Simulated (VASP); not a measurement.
These are r2SCAN+rVV10, VASP's PBE PAW potentials (set 64) (plane waves; VASP 6.6.1) values and carry that method's errors.

The input files of a VASP run:

File KPOINTS:
```
K-points
0
gamma
  8 8 4
0 0 0
```

**INCAR**
```
ALGO = Normal
BPARAM = 11.95
CPARAM = 0.0093
EDIFF = 1E-6
EDIFFG = -0.02
ENCUT = 520
IBRION = 2
ISIF = 3
ISMEAR = 0
LASPH = .TRUE.
LCHARG = .FALSE.
LMIXTAU = .TRUE.
LREAL = .FALSE.
LUSE_VDW = .TRUE.
LWAVE = .FALSE.
METAGGA = R2SCAN
NELM = 100
NSW = 60
PREC = Accurate
SIGMA = 0.05
SYSTEM = SiC
```

File POSCAR:
```
SiC
1.0
  1.5385284524  -2.6648092055   0.0000000000
  1.5385284524   2.6648092055   0.0000000000
  0.0000000000   0.0000000000   5.0519806083
Si C
2 2
Cartesian
  1.5385284524  -0.8882715117   2.5241638954
  1.5385284524   0.8882715117   5.0501541996
  1.5385284524  -0.8882715117   4.4223094410
  1.5385284524   0.8882715117   1.8963191368
```

POTCAR, in this order: Si C (PBE.64 set). Program: vasp_std.

The run wrote:

File OSZICAR:
```
       N       E                     dE             d eps       ncg     rms          rms(c)
DAV:   1     0.287109944743E+02    0.28711E+02   -0.78203E+03   720   0.124E+03
DAV:   2    -0.413031492394E+02   -0.70014E+02   -0.64051E+02  1020   0.198E+02
DAV:   3    -0.443829594454E+02   -0.30798E+01   -0.30649E+01   948   0.422E+01
DAV:   4    -0.444170075514E+02   -0.34048E-01   -0.34027E-01   880   0.520E+00
DAV:   5    -0.444175580390E+02   -0.55049E-03   -0.55040E-03   932   0.633E-01    0.130E+01
DAV:   6    -0.388042849648E+02    0.56133E+01   -0.98233E+00   884   0.211E+01    0.749E+00
DAV:   7    -0.378443508388E+02    0.95993E+00   -0.64587E-01   836   0.696E+00    0.291E+00
DAV:   8    -0.382710605718E+02   -0.42671E+00   -0.97162E-01   852   0.816E+00    0.178E+00
DAV:   9    -0.382163410616E+02    0.54720E-01   -0.25236E-01   808   0.504E+00    0.455E-01
DAV:  10    -0.384159306378E+02   -0.19959E+00   -0.74762E-02   776   0.299E+00    0.396E-01
DAV:  11    -0.384176623512E+02   -0.17317E-02   -0.42889E-03   868   0.674E-01    0.156E-01
DAV:  12    -0.384239736987E+02   -0.63113E-02   -0.47616E-03   772   0.817E-01    0.633E-02
DAV:  13    -0.384253395799E+02   -0.13659E-02   -0.66850E-04   800   0.320E-01    0.595E-02
DAV:  14    -0.384248786843E+02    0.46090E-03   -0.74183E-05   884   0.102E-01    0.455E-02
DAV:  15    -0.384255195971E+02   -0.64091E-03   -0.36006E-04   764   0.219E-01    0.201E-02
DAV:  16    -0.384254140231E+02    0.10557E-03   -0.13139E-05   872   0.488E-02    0.134E-02
DAV:  17    -0.384254252661E+02   -0.11243E-04   -0.39689E-07   560   0.838E-03    0.722E-03
DAV:  18    -0.384254183807E+02    0.68853E-05   -0.53171E-07   412   0.630E-03    0.489E-03
DAV:  19    -0.384254228066E+02   -0.44259E-05   -0.12483E-07   404   0.440E-03    0.345E-03
DAV:  20    -0.384254133408E+02    0.94658E-05   -0.10250E-07   388   0.293E-03    0.116E-03
DAV:  21    -0.384254138856E+02   -0.54480E-06   -0.14509E-08   396   0.119E-03
   1 F= -.38425414E+02 E0= -.38425414E+02  d E =-.384254E+02
       N       E                     dE             d eps       ncg     rms          rms(c)
DAV:   1    -0.384255316176E+02   -0.11828E-03   -0.50725E-02   844   0.208E+00    0.291E-01
DAV:   2    -0.384253770105E+02    0.15461E-03   -0.21395E-03   852   0.387E-01    0.152E-01
DAV:   3    -0.384250904631E+02    0.28655E-03   -0.62760E-04   832   0.185E-01    0.312E-02
DAV:   4    -0.384251976655E+02   -0.10720E-03   -0.16750E-04   760   0.138E-01    0.193E-02
DAV:   5    -0.384251401841E+02    0.57481E-04   -0.60880E-05   756   0.865E-02    0.160E-02
DAV:   6    -0.384252462545E+02   -0.10607E-03   -0.28059E-05   780   0.637E-02    0.656E-03
DAV:   7    -0.384251735681E+02    0.72686E-04   -0.97312E-06   780   0.378E-02    0.159E-03
DAV:   8    -0.384252005142E+02   -0.26946E-04   -0.74251E-07   460   0.114E-02    0.594E-04
DAV:   9    -0.384251946048E+02    0.59095E-05   -0.66263E-08   396   0.250E-03    0.565E-04
DAV:  10    -0.384251991397E+02   -0.45349E-05   -0.17380E-08   392   0.151E-03    0.148E-04
DAV:  11    -0.384251967743E+02    0.23654E-05   -0.30586E-09   388   0.699E-04    0.122E-04
DAV:  12    -0.384251977426E+02   -0.96831E-06   -0.58342E-10   384   0.268E-04
   2 F= -.38425198E+02 E0= -.38425198E+02  d E =0.216143E-03
       N       E                     dE             d eps       ncg     rms          rms(c)
DAV:   1    -0.384263136414E+02   -0.11169E-02   -0.14098E-02   840   0.109E+00    0.154E-01
DAV:   2    -0.384262537144E+02    0.59927E-04   -0.59016E-04   848   0.204E-01    0.805E-02
DAV:   3    -0.384262353581E+02    0.18356E-04   -0.17852E-04   832   0.986E-02    0.164E-02
DAV:   4    -0.384261768151E+02    0.58543E-04   -0.48863E-05   764   0.742E-02    0.103E-02
DAV:   5    -0.384262410905E+02   -0.64275E-04   -0.16848E-05   756   0.453E-02    0.833E-03
DAV:   6    -0.384261746259E+02    0.66465E-04   -0.74489E-06   780   0.330E-02    0.355E-03
DAV:   7    -0.384262343583E+02   -0.59732E-04   -0.26483E-06   640   0.202E-02    0.959E-04
DAV:   8    -0.384262205058E+02    0.13853E-04   -0.28983E-07   396   0.675E-03    0.357E-04
DAV:   9    -0.384262223021E+02   -0.17963E-05   -0.30054E-08   388   0.155E-03    0.428E-04
DAV:  10    -0.384262223682E+02   -0.66053E-07   -0.36908E-09   384   0.601E-04
   3 F= -.38426222E+02 E0= -.38426222E+02  d E =-.808483E-03
```

### OUTCAR
```
------------------------ aborting loop because EDIFF is reached ----------------------------------------
  FORCE on cell =-STRESS in cart. coord.  units (eV):
  Direction    XX          YY          ZZ          XY          YZ          ZX
  --------------------------------------------------------------------------------------
  Total        0.0049482      0.0049482     -0.0096979      0.0000000     -0.0000000      0.0000000
  in kB        0.1923842      0.1923842     -0.3770542      0.0000000     -0.0000000      0.0000000
  external PRESSURE =       0.0025714 kB  Pullay stress =       0.0000000 kB
  volume of cell :       41.21
      direct lattice vectors                 reciprocal lattice vectors
     1.535837209 -2.660147837 -0.000000000     0.325555337 -0.187959478  0.000000000
     1.535837209  2.660147837  0.000000000     0.325555337  0.187959478  0.000000000
     0.000000000  0.000000000  5.043171252     0.000000000 -0.000000000  0.198287932
  FREE ENERGIE OF THE ION-ELECTRON SYSTEM (eV)
  ---------------------------------------------------
  free  energy   TOTEN  =       -38.4262223682 eV

  energy  without entropy=      -38.4262223682  energy(sigma->0) =      -38.42622237

 reached required accuracy - stopping structural energy minimisation
```
(Selected blocks of OUTCAR.)

**CONTCAR**
```
SiC
   1.00000000000000
     1.5358372093459105   -2.6601478370697129   -0.0000000000000000
     1.5358372093459105    2.6601478370697129    0.0000000000000000
     0.0000000000000000    0.0000000000000000    5.0431712521541936
  Si              C
     2     2
Direct
     0.6666669999999968    0.3333330000000032    0.4996151164116515
     0.3333330000000032    0.6666669999999968    0.9996151164116515
     0.6666669999999968    0.3333330000000032    0.8753848835883485
     0.3333330000000032    0.6666669999999968    0.3753848835883485
```

File OUTCAR:
```
 val. band max:        8.1844119065   @ k =   0.0000   0.0000   0.0000

 cond. band min:      11.0510836251   @ k =   0.3750   0.2500   0.0000


 Fermi energy:         8.4683489514

 k-point     1 :       0.0000    0.0000    0.0000
  band No.  band energies     occupation
      1      -8.2102      2.00000
      2      -4.5643      2.00000
      3      -0.8464      2.00000
      4       6.7971      2.00000
      5       6.7972      2.00000
      6       8.0679      2.00000
      7       8.1844      2.00000
      8       8.1844      2.00000
      9      13.5785      0.00000
     10      14.9668      0.00000
     11      15.3830      0.00000
     12      15.3831      0.00000

 k-point     2 :       0.1250    0.0000    0.0000
  band No.  band energies     occupation
      1      -7.9289      2.00000
      2      -4.3287      2.00000
      3      -0.5874      2.00000
      4       5.3783      2.00000
      5       6.3450      2.00000
      6       7.1742      2.00000
      7       7.8685      2.00000
      8       8.0176      2.00000
      9      13.9429      0.00000
     10      15.1756      0.00000
     11      15.6665      0.00000
     12      15.9310      0.00000

 k-point     3 :       0.2500    0.0000    0.0000
  band No.  band energies     occupation
      1      -7.1050      2.00000
      2      -3.6859      2.00000
      3       0.1217      2.00000
      4       2.8739      2.00000
      5       5.0757      2.00000
      6       5.5338      2.00000
      7       7.1302      2.00000
      8       7.5472      2.00000
      9      12.7137      0.00000
     10      14.5357      0.00000
     11      16.0609      0.00000
     12      16.4072      0.00000

 k-point     4 :       0.3750    0.0000    0.0000
  band No.  band energies     occupation
      1      -5.8367      2.00000
      2      -3.0434      2.00000
      3       0.2983      2.00000
      4       1.7689      2.00000
      5       2.9242      2.00000
      6       4.9164      2.00000
...
```

The compound is SiC in the wurtzite structure, the rare 2H polytype. This run relaxes it. Symmetry was kept, so distortions that lower it aren't found. The start is the result of an earlier pass. The band edges are the extremes on the 8×8×4 mesh only. This mesh misses K, where 2H-SiC has its conduction band minimum, so the gap read from them is too wide.
